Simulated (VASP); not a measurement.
**BiAs: what each functional gives, and what it costs**

Wanted: bands and gap of BiAs from one functional after another. The levels: PBE, LDA, PBEsol, r2SCAN, TB-mBJ, HSE06, RPBE, BLYP, PBE0, r2SCAN0, HSEsol, PBE + SOC, r2SCAN + SOC and HSE06 + SOC. The cell is invented: it takes the structure of a Materials Project entry for AsP (space group 160 there), with some of its atoms replaced by other elements, volume scaled by an estimate. It may not be a known or stable phase. LASPH is on for some levels and off for others; the table marks which.

Method: PBE; plane waves and PAW (Bi_d, As), in the first sound run; inputs show where later runs differ, in VASP 6.6.1.

**1. The starting structure**

Before any relaxation, the start is as follows. It takes space group R3m (No. 160, trigonal). The conventional cell has a = 3.841 Å, b = 3.841 Å, c = 10.400 Å, α = 90.00°, β = 90.00°, γ = 120.00°. Nearest to Bi lie 3 As at 2.55 Å. As has 3 Bi at 2.55 Å nearest. It derives from AsP. it takes the structure of a Materials Project entry for AsP (space group 160 there), with some of its atoms replaced by other elements, volume scaled by an estimate. Farther neighbours are not listed.

**2. Rough relaxation of the start cell**

The start is only an estimate, so a cheap relaxation brings it near a minimum before any careful run. PBE, the usual starting point, adds the gradient of the density.

File INCAR:

```
SYSTEM = BiAs
PREC = Normal
ENCUT = 400
EDIFF = 1E-05
NELM = 60
ISMEAR = -1
SIGMA = 0.05
LREAL = .FALSE.
ALGO = Fast
GGA = PE
NBANDS = 16
LORBIT = 11
LWAVE = .FALSE.
LCHARG = .FALSE.
KPAR = 4
IBRION = 2
NSW = 40
ISIF = 3
EDIFFG = -0.04
```

File POSCAR:

```
BiAs
1.0
    1.9204560000      1.1087760000      3.4667600000
   -1.9204560000      1.1087760000      3.4667600000
    0.0000000000     -2.2175520000      3.4667600000
Bi As
1 1
Direct
    0.2274770000      0.2274770000      0.2274770000
    0.7725230000      0.7725230000      0.7725230000
```

File KPOINTS:

```
Automatic mesh
0
Gamma
5 5 5
0 0 0
```

The projector-augmented-wave data sets are Bi_d and As (PBE family, release 64).

Run with:

```sh
$ mpirun -np 4 vasp_std
```

Numbers of over 12 decimals in the logs are rounded to 6 here.

Output:

```text
[banner, memory and clock lines left out]
running    4 mpi-ranks, on    1 nodes
 distrk:  each k-point on    1 cores,    4 groups
 distr:  one band on    1 cores,    1 groups

 POSCAR found type information on POSCAR BiAs
 POSCAR found :  2 types and       2 ions
 LDA part: xc-table for (Slater+PW92), standard interpolation
 POSCAR, INCAR and KPOINTS ok, starting setup
 FFT: planning ... GRIDC
 FFT: planning ... GRID_SOFT
 FFT: planning ... GRID
 WAVECAR not read
 entering main loop
       N       E                     dE             d eps       ncg     rms          rms(c)
DAV:   1     0.141103069692E+03    0.14110E+03   -0.94045E+03   608   0.121E+03
DAV:   2     0.872771927805E+00   -0.14023E+03   -0.13739E+03   688   0.326E+02
DAV:   3    -0.751410169611E+01   -0.83869E+01   -0.83507E+01   808   0.824E+01
DAV:   4    -0.767837027093E+01   -0.16427E+00   -0.16426E+00   744   0.130E+01
DAV:   5    -0.768371359262E+01   -0.53433E-02   -0.53433E-02   800   0.205E+00    0.323E+00
RMM:   6    -0.753533607399E+01    0.14838E+00   -0.14625E-01   618   0.250E+00    0.192E+00
RMM:   7    -0.751870685115E+01    0.16629E-01   -0.80872E-02   609   0.150E+00    0.757E-01
RMM:   8    -0.751736750129E+01    0.13393E-02   -0.10115E-02   660   0.110E+00    0.623E-02
RMM:   9    -0.751761897596E+01   -0.25147E-03   -0.43166E-03   769   0.551E-01    0.493E-02
RMM:  10    -0.751765352949E+01   -0.34554E-04   -0.75273E-04   804   0.226E-01    0.393E-02
RMM:  11    -0.751764452033E+01    0.90092E-05   -0.89264E-05   669   0.110E-01
   1 F= -.75176445E+01 E0= -.75170960E+01  d E =-.751764E+01
 curvature:   0.00 expect dE= 0.000E+00 dE for cont linesearch  0.000E+00
 trial: gam= 0.00000 g(F)=  0.680E+00 g(S)=  0.537E+01 ort = 0.000E+00 (trialstep = 0.100E+01)
 search vector abs. value=  0.605E+01
 bond charge predicted
       N       E                     dE             d eps       ncg     rms          rms(c)
DAV:   1    -0.480810812392E+02   -0.40563E+02   -0.24791E+03   656   0.100E+03    0.309E+01
RMM:   2    -0.171767927837E+02    0.30904E+02   -0.12293E+02   635   0.127E+02    0.178E+01
RMM:   3    -0.785014652833E+01    0.93266E+01   -0.46698E+01   610   0.853E+01    0.431E+00
RMM:   4    -0.764050270725E+01    0.20964E+00   -0.11540E+01   649   0.421E+01    0.276E+00
RMM:   5    -0.767928993752E+01   -0.38787E-01   -0.27513E+00   669   0.154E+01    0.121E+00
RMM:   6    -0.765898419222E+01    0.20306E-01   -0.12375E+00   683   0.150E+01    0.100E+00
RMM:   7    -0.766372950772E+01   -0.47453E-02   -0.28132E-01   725   0.525E+00    0.172E-01
RMM:   8    -0.767271538669E+01   -0.89859E-02   -0.94251E-02   723   0.325E+00    0.193E-01
RMM:   9    -0.767410637864E+01   -0.13910E-02   -0.18193E-02   757   0.116E+00    0.124E-01
RMM:  10    -0.767448656120E+01   -0.38018E-03   -0.43491E-03   753   0.507E-01    0.136E-01
RMM:  11    -0.767464670163E+01   -0.16014E-03   -0.66501E-04   648   0.245E-01    0.137E-01
RMM:  12    -0.767466260062E+01   -0.15899E-04   -0.33213E-04   672   0.163E-01    0.129E-01
RMM:  13    -0.767463642520E+01    0.26175E-04   -0.83049E-05   685   0.763E-02    0.126E-01
RMM:  14    -0.767462851354E+01    0.79117E-05   -0.93053E-06   415   0.329E-02
   2 F= -.76746285E+01 E0= -.76731754E+01  d E =-.156984E+00
[... from here on, the cycles between the ionic steps are left out ...]
   3 F= -.86210717E+01 E0= -.86204790E+01  d E =-.110343E+01
   4 F= -.86257113E+01 E0= -.86251273E+01  d E =-.110807E+01
   5 F= -.86262946E+01 E0= -.86257145E+01  d E =-.110865E+01
   6 F= -.86260422E+01 E0= -.86254646E+01  d E =-.110840E+01
   7 F= -.86301382E+01 E0= -.86297170E+01  d E =-.409609E-02
   8 F= -.86320058E+01 E0= -.86316902E+01  d E =-.596361E-02
   9 F= -.86321503E+01 E0= -.86318643E+01  d E =-.610811E-02
  10 F= -.86321489E+01 E0= -.86318586E+01  d E =-.610670E-02
 curvature:  -0.86 expect dE=-0.448E-03 dE for cont linesearch -0.562E-08
 trial: gam= 0.00930 g(F)=  0.998E-05 g(S)=  0.512E-03 ort = 0.611E-05 (trialstep = 0.111E+01)
 search vector abs. value=  0.522E-03
 bond charge predicted
       N       E                     dE             d eps       ncg     rms          rms(c)
DAV:   1    -0.863959466765E+01   -0.74359E-02   -0.20269E-01   768   0.658E+00    0.444E-01
RMM:   2    -0.863355619592E+01    0.60385E-02   -0.10373E-02   650   0.135E+00    0.189E-01
RMM:   3    -0.863229754024E+01    0.12587E-02   -0.51635E-03   609   0.880E-01    0.276E-02
RMM:   4    -0.863237407957E+01   -0.76539E-04   -0.83088E-04   735   0.217E-01    0.241E-02
RMM:   5    -0.863238192599E+01   -0.78464E-05   -0.10598E-04   705   0.988E-02    0.101E-02
RMM:   6    -0.863238040202E+01    0.15240E-05   -0.29566E-05   507   0.516E-02
  11 F= -.86323804E+01 E0= -.86320647E+01  d E =-.231547E-03
 trial-energy change:   -0.000232  1 .order   -0.000210   -0.000579    0.000159
 step:   0.8694(harm=  0.8694)  dis= 0.00050  next Energy=    -8.632376 (dE=-0.227E-03)
 reached required accuracy - stopping structural energy minimisation
```

It took 17 s on 4 MPI ranks of Intel Xeon Platinum 8488C (Sapphire Rapids), shared host; peak memory 0.52 GiB; 59 s of CPU time.

The logs omit lines about the potential files and the build; timing stands in the text.

Parts of OUTCAR (step 2):

```text
ion  position               nearest neighbor table
   1  0.227  0.227  0.227-   2 2.55   2 2.55   2 2.55   2 3.13   2 3.13   2 3.13
   2  0.773  0.773  0.773-   1 2.55   1 2.55   1 2.55   1 3.13   1 3.13   1 3.13

  LATTYP: Found a trigonal (rhomboedric) cell.
 ALAT       =     4.1153323515
 COS(alpha) =     0.5644590480

 Subroutine GETGRP returns: Found  6 space group operations
 (whereof  6 operations were pure point group operations)

The static configuration has the point symmetry C_3v.

 Found     19 irreducible k-points:

   k-points           NKPTS =     19   k-points in BZ     NKDIM =     19   number of bands    NBANDS=     16

   dimension x,y,z NGX =    20 NGY =   20 NGZ =   20
   dimension x,y,z NGXF=    40 NGYF=   40 NGZF=   40

   ENCUT  =  400.0 eV  29.40 Ry    5.42 a.u.   6.71  6.71  6.71*2*pi/ulx,y,z

   NELECT =      20.0000    total number of electrons

 k-points in reciprocal lattice and weights: Automatic mesh
   0.00000000  0.00000000  0.00000000       0.008
   0.20000000  0.00000000  0.00000000       0.048
   0.40000000  0.00000000  0.00000000       0.048
   0.20000000  0.20000000  0.00000000       0.048
   0.40000000  0.20000000  0.00000000       0.096
  -0.40000000  0.20000000  0.00000000       0.096
  -0.20000000  0.20000000  0.00000000       0.048
   0.40000000  0.40000000  0.00000000       0.048
  -0.40000000  0.40000000  0.00000000       0.048
[...]
0.40000000  0.40000000  0.40000000       0.016
  -0.40000000  0.40000000  0.40000000       0.048

 average (electrostatic) potential at core
       1-105.3608       2 -48.8749

 E-fermi :   5.8464

 k-point     1 :       0.0000    0.0000    0.0000
  band No.  band energies     occupation
    ...
      6      -7.7770      2.00000
      7      -0.9296      2.00000
      8       4.1497      2.00000
      9       4.2487      2.00000
     10       4.2487      2.00000
     11       8.3197      0.00000
     12       9.0331      0.00000
     13       9.0331      0.00000
     14      12.0148      0.00000
     15      12.0148      0.00000
    ...

 k-point     2 :       0.2000    0.0000    0.0000
  band No.  band energies     occupation
    ...
      6      -7.3488      2.00000
      7      -1.9940      2.00000
      8       4.1397      2.00000
      9       4.1901      2.00000
     10       4.5407      2.00000
     11       7.5084      0.00000
     12       8.0458      0.00000
     13       8.2011      0.00000
     14      11.3087      0.00000
     15      12.1072      0.00000
    ...

 k-point     3 :       0.4000    0.0000    0.0000
  band No.  band energies     occupation
    ...
      6      -6.1404      2.00000
      7      -4.0322      2.00000
      8       4.1517      2.00000
      9       4.1730      2.00000
     10       5.1375      2.00000
     11       6.0670      0.02398
     12       6.7398      0.00000
     13       7.1203      0.00000
     14      12.9702      0.00000
     15      14.0961      0.00000
    ...

  Total       -0.0368575     -0.0368575     -0.0218630      0.0000000      0.0000000      0.0000000
  in kB       -1.0309319     -1.0309324     -0.6115240      0.0000000      0.0000000      0.0000000
  external PRESSURE =      -0.8911294 kB  Pullay stress =       0.0000000 kB

  energy-cutoff  :      400.00
  volume of cell :       57.28
      direct lattice vectors                 reciprocal lattice vectors
     2.121455967  1.224823453  3.674074519     0.235687192  0.136074033  0.090725795
    -2.121455967  1.224823453  3.674074519    -0.235687192  0.136074033  0.090725795
     0.000000000 -2.449646906  3.674074519     0.000000000 -0.272148066  0.090725795

 POSITION                                       TOTAL-FORCE (eV/Angst)
 -----------------------------------------------------------------------------------
      0.00000      0.00000      2.55598        -0.000000     -0.000000     -0.013023
      0.00000      0.00000      8.46624         0.000000      0.000000      0.013023
 -----------------------------------------------------------------------------------
    total drift:                               -0.000000     -0.000002      0.015874

  FREE ENERGIE OF THE ION-ELECTRON SYSTEM (eV)
  ---------------------------------------------------
  free  energy   TOTEN  =        -8.6323804020 eV

  energy  without entropy=       -8.6317490916  energy(sigma->0) =       -8.63206475

 reached required accuracy - stopping structural energy minimisation

 total charge
# of ion       s       p       d       tot
------------------------------------------
    1        1.561   1.233   9.932  12.727
    2        1.282   1.399   0.024   2.705
--------------------------------------------------
tot          2.844   2.632   9.956  15.432

[... 3 further parts left out ...]
```

The gap is read on the k-mesh alone, so it is an upper bound where the band edges lie off the mesh. This relaxation is a rough one on cheap settings, only to bring the start near its minimum. After so large a change of volume the plane waves of the start cell no longer fit, so the final stress carries a basis-set error. The run keeps the 6 symmetry operations of its start, so it cannot find a distortion of lower symmetry.

Relaxation path:

```csv
step,energy less that of the first step (eV),largest force (eV/Å),pressure (GPa),volume (Å³)
1,0.0000,2.6549,30.83,44.29
2,-0.1570,1.0768,-10.11,77.54
3,-1.1034,0.2964,-1.21,57.85
4,-1.1081,0.2144,-0.31,57.09
5,-1.1087,0.1776,0.11,56.73
6,-1.1084,0.1477,0.43,56.47
7,-1.1125,0.0801,0.39,56.67
8,-1.1144,0.0123,0.30,56.87
9,-1.1145,0.0223,0.27,56.94
10,-1.1145,0.0102,0.21,56.93
11,-1.1147,0.0130,-0.09,57.28
```

```csv
"conventional cell, symmetrised",before,after,change
a (Å),3.841,4.243,+10.5 %
b (Å),3.841,4.243,+10.5 %
c (Å),10.400,11.022,+6.0 %
volume (Å³/atom),22.15,28.64,+29.3 %
```

The atoms that moved most (Å, as changes of fractional coordinates times the final cell):

```csv
atom,dx,dy,dz,length
Bi1,0.000,0.000,0.049,0.049
As2,0.000,0.000,-0.049,0.049
```

The relaxed structure:

```xyz
2
Lattice="2.1215 1.2248 3.6741 -2.1215 1.2248 3.6741 0.0000 -2.4496 3.6741" Properties=species:S:1:pos:R:3 pbc="T T T"
Bi    0.0000    0.0000    2.5560
As    0.0000    0.0000    8.4662
```

A gap read on the k-mesh alone can miss the band edges.

Numbers from this step:

```
electrons                       : 20
bands                           : 16
irreducible k-points            : 19
symmetry operations             : 6
free energy (TOTEN)             : -8.632 eV
energy at zero smearing         : -8.632 eV
Fermi energy                    : 5.846 eV
pressure                        : -0.08911 GPa
metallic                        : no
valence top at k                : 0.4, 0.2, 0.2
conduction bottom at k          : 0.4, 0, 0
least direct gap at k           : 0.4, 0.2, 0.2
SCF cycles over all ionic steps : 82
gap on the k-mesh               : 0.4407 eV
least direct gap on the k-mesh  : 0.6779 eV
```

It ends with a largest force of 0.013 eV/Å and a pressure of -0.09 GPa.

**3. Second relaxation**

A relaxation keeps the plane waves of the cell it began with, so it is repeated from the new cell, on a basis made for it.

INCAR is that of step 2.

File POSCAR:

```
BiAs
1.0
    2.1214559669      1.2248234530      3.6740745189
   -2.1214559669      1.2248234530      3.6740745189
    0.0000000000     -2.4496469060      3.6740745189
Bi As
1 1
Direct
    0.2318933898      0.2318933898      0.2318933898
    0.7681066102      0.7681066102      0.7681066102
```

KPOINTS is that of step 2.

Run with:

```sh
$ mpirun -np 4 vasp_std
```

Output:

```text
[... set-up lines as in an earlier step ...]
 entering main loop
       N       E                     dE             d eps       ncg     rms          rms(c)
DAV:   1     0.140352776226E+03    0.14035E+03   -0.90796E+03   608   0.111E+03
DAV:   2     0.567791604951E+00   -0.13978E+03   -0.13684E+03   680   0.306E+02
DAV:   3    -0.860698823400E+01   -0.91748E+01   -0.91566E+01   784   0.845E+01
DAV:   4    -0.880320535563E+01   -0.19622E+00   -0.19619E+00   776   0.143E+01
DAV:   5    -0.881022187430E+01   -0.70165E-02   -0.70165E-02   800   0.235E+00    0.228E+00
RMM:   6    -0.865361654712E+01    0.15661E+00   -0.20761E-01   610   0.286E+00    0.119E+00
RMM:   7    -0.865366711182E+01   -0.50565E-04   -0.34723E-02   667   0.129E+00    0.636E-01
RMM:   8    -0.865432479242E+01   -0.65768E-03   -0.64576E-03   653   0.901E-01    0.879E-02
RMM:   9    -0.865444738592E+01   -0.12259E-03   -0.33893E-03   689   0.460E-01    0.594E-02
RMM:  10    -0.865447752161E+01   -0.30136E-04   -0.63978E-04   815   0.237E-01    0.283E-02
RMM:  11    -0.865449321663E+01   -0.15695E-04   -0.12302E-04   632   0.842E-02    0.457E-03
RMM:  12    -0.865449383117E+01   -0.61454E-06   -0.18628E-05   443   0.393E-02
   1 F= -.86544938E+01 E0= -.86541784E+01  d E =-.865449E+01
 curvature:   0.00 expect dE= 0.000E+00 dE for cont linesearch  0.000E+00
 trial: gam= 0.00000 g(F)=  0.452E-04 g(S)=  0.673E-03 ort = 0.000E+00 (trialstep = 0.100E+01)
 search vector abs. value=  0.718E-03
 bond charge predicted
       N       E                     dE             d eps       ncg     rms          rms(c)
DAV:   1    -0.866356364949E+01   -0.90704E-02   -0.25063E-01   832   0.745E+00    0.498E-01
RMM:   2    -0.865601945910E+01    0.75442E-02   -0.13191E-02   653   0.154E+00    0.209E-01
RMM:   3    -0.865451409989E+01    0.15054E-02   -0.65816E-03   608   0.101E+00    0.256E-02
RMM:   4    -0.865463025319E+01   -0.11615E-03   -0.11709E-03   743   0.273E-01    0.263E-02
RMM:   5    -0.865464770291E+01   -0.17450E-04   -0.18446E-04   775   0.120E-01    0.165E-02
RMM:   6    -0.865464762341E+01    0.79502E-07   -0.27096E-05   459   0.406E-02
   2 F= -.86546476E+01 E0= -.86543250E+01  d E =-.153792E-03
 trial-energy change:   -0.000154  1 .order   -0.000258   -0.000718    0.000202
 step:   0.6202(harm=  0.7803)  dis= 0.00065  next Energy=    -8.654692 (dE=-0.198E-03)
 reached required accuracy - stopping structural energy minimisation
```

Wall time 9.2 s (4 MPI ranks); peak memory 0.5 GiB.

From OUTCAR (step 3):

```text
  LATTYP: Found a trigonal (rhomboedric) cell.
 ALAT       =     4.4158341772
 COS(alpha) =     0.5383927169

The static configuration has the point symmetry C_3v.

 Found     19 irreducible k-points:

   dimension x,y,z NGX =    24 NGY =   24 NGZ =   24
   dimension x,y,z NGXF=    48 NGYF=   48 NGZF=   48

   ENCUT  =  400.0 eV  29.40 Ry    5.42 a.u.   7.20  7.20  7.20*2*pi/ulx,y,z

   NELECT =      20.0000    total number of electrons

 E-fermi :   5.7655

 k-point     1 :       0.0000    0.0000    0.0000
  band No.  band energies     occupation
    ...
      6      -7.8046      2.00000
      7      -1.0360      2.00000
      8       4.0926      2.00000
      9       4.1830      2.00000
     10       4.1830      2.00000
     11       8.2246      0.00000
     12       8.9375      0.00000
     13       8.9375      0.00000
     14      11.9395      0.00000
     15      11.9395      0.00000
    ...

 k-point     2 :       0.2000   -0.0000   -0.0000
  band No.  band energies     occupation
    ...
      6      -7.3800      2.00000
      7      -2.0812      2.00000
      8       4.0770      2.00000
      9       4.1238      2.00000
     10       4.4699      2.00000
     11       7.4202      0.00000
     12       7.9593      0.00000
     13       8.1178      0.00000
     14      11.2346      0.00000
     15      12.0313      0.00000
    ...

  Total       -0.0512524     -0.0512525     -0.0170922      0.0000000      0.0000000      0.0000000
  in kB       -1.4236090     -1.4236097     -0.4747592      0.0000000      0.0000000      0.0000000
  external PRESSURE =      -1.1073260 kB  Pullay stress =       0.0000000 kB

  energy-cutoff  :      400.00
  volume of cell :       57.68
      direct lattice vectors                 reciprocal lattice vectors
     2.126400692  1.227678294  3.682590575     0.235139126  0.135757606  0.090515990
    -2.126400692  1.227678294  3.682590575    -0.235139126  0.135757606  0.090515990
     0.000000000 -2.455356587  3.682590575     0.000000000 -0.271515213  0.090515990

 POSITION                                       TOTAL-FORCE (eV/Angst)
 -----------------------------------------------------------------------------------
      0.00000      0.00000      2.56086        -0.000000     -0.000000     -0.036534
      0.00000      0.00000      8.48691         0.000000      0.000000      0.036534
 -----------------------------------------------------------------------------------
    total drift:                                0.000000     -0.000003      0.012943

  FREE ENERGIE OF THE ION-ELECTRON SYSTEM (eV)
  ---------------------------------------------------
  free  energy   TOTEN  =        -8.6546476234 eV

  energy  without entropy=       -8.6540023937  energy(sigma->0) =       -8.65432501

 total charge
# of ion       s       p       d       tot
------------------------------------------
    1        1.560   1.229   9.934  12.724
    2        1.282   1.396   0.023   2.701
--------------------------------------------------
tot          2.843   2.625   9.958  15.426

[... 3 parts as in an earlier step ...]

[... 7 further parts left out ...]
```

CONTCAR:

```
BiAs
   1.00000000000000
     2.1264006924245709    1.2276782935666251    3.6825905750268251
    -2.1264006924245709    1.2276782935666251    3.6825905750268251
     0.0000000000000000   -2.4553565871332501    3.6825905750268251
  Bi              As
     1     1
Direct
     0.2317986542882041    0.2317986542882041    0.2317986542882041
     0.7682013457117959    0.7682013457117959    0.7682013457117959
```

Relaxation path:

```csv
step,energy less that of the first step (eV),largest force (eV/Å),pressure (GPa),volume (Å³)
1,0.0000,0.0216,0.27,57.28
2,-0.0002,0.0365,-0.11,57.68
```

```csv
"conventional cell, symmetrised",before,after,change
a (Å),4.243,4.253,+0.2 %
b (Å),4.243,4.253,+0.2 %
c (Å),11.022,11.048,+0.2 %
volume (Å³/atom),28.64,28.84,+0.7 %
```

Final coordinates:

```xyz
2
Lattice="2.1264 1.2277 3.6826 -2.1264 1.2277 3.6826 0.0000 -2.4554 3.6826" Properties=species:S:1:pos:R:3 pbc="T T T"
Bi    0.0000    0.0000    2.5609
As    0.0000    0.0000    8.4869
```

Numbers from this step:

* free energy (TOTEN): -8.655 eV
* energy at zero smearing: -8.654 eV
* Fermi energy: 5.766 eV
* pressure: -0.1107 GPa
* SCF cycles over all ionic steps: 18
* gap on the k-mesh: 0.4381 eV
* least direct gap on the k-mesh: 0.6702 eV

It ends with a largest force of 0.037 eV/Å and a pressure of -0.11 GPa.

(Part 1 of 9 ends here.)

[Lines on the potential files, build, host, timing and source positions are cut from VASP's logs without a mark.]

[Logs are printed without paths, hosts, clocks, repeated set-up lines and the standing remarks that a program may print on its own settings, such as how far it seeks lower states.]

[Hosts, paths, dates, database ids (printed as entryN), source tags and the programs' standing remarks are cut or masked in the printed files.]

[A measured line is paired with the nearest computed mode of its activity, which favours agreement.]

[In band tables of VASP the shares of atoms and orbitals are scaled to a sum of 1 inside the atoms' spheres.]
